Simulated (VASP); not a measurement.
Set up this calculation in VASP 6.6.1, as the native input.

```yaml
Task: single point
Functional: PBE
Potentials_or_basis: VASP PAW PBE potentials, release 64 (Li_sv, Si)
Cutoff: 520 eV
k_mesh: 6 × 6 × 4
Occupations: gaussian, width 0.1 eV
Spin: no spin polarisation
Dipole_correction: no
Further_INCAR_settings: ALGO = Normal; EDIFF = 1e-07; NBANDS = 20
```

The structure of LiSi2 lies in POSCAR:

```
LiSi2
1.0
    4.2771290375     -0.0000000034      0.0000000000
   -2.1385645158      3.7041024035      0.0000000000
    0.0000000000      0.0000000000      5.6797281617
Li Si
2 4
Direct
    0.0000000000      0.0000000000      0.2500000000
    0.0000000000      0.0000000000      0.7500000000
    0.6666666667      0.3333333333      0.0344407006
    0.3333333333      0.6666666667      0.5344407006
    0.6666666667      0.3333333333      0.4655592994
    0.3333333333      0.6666666667      0.9655592994
```

The cell was built by a generator and needn't be a form met in nature.

The input as run:

INCAR

```
PREC = Accurate
ENCUT = 520
EDIFF = 1E-7
ISMEAR = 0
SIGMA = 0.1
LREAL = F
LASPH = T
NELM = 100
ALGO = Normal
ISIF = 2
LWAVE = F
LCHARG = F
GGA = PE
NBANDS = 20
```

KPOINTS

```
Automatic mesh
0
Gamma
  6 6 4
```

Potentials or basis: VASP PAW PBE potentials, release 64 (Li_sv, Si).

Launch:

```console
$ cat potpaw_PBE.64/Li_sv/POTCAR potpaw_PBE.64/Si/POTCAR > POTCAR
$ mpirun -np 1 vasp_std > vasp.out
```

It gave:

| Property | Result |
| --- | --- |
| Largest force | 0.004 eV/Å |
| Band gap on the k mesh | none (metal or under the smearing width) |

It took 25 s on 1 thread of Intel(R) Xeon(R) 6975P-C (Granite Rapids) (shared host), peak memory 0.2 GiB.
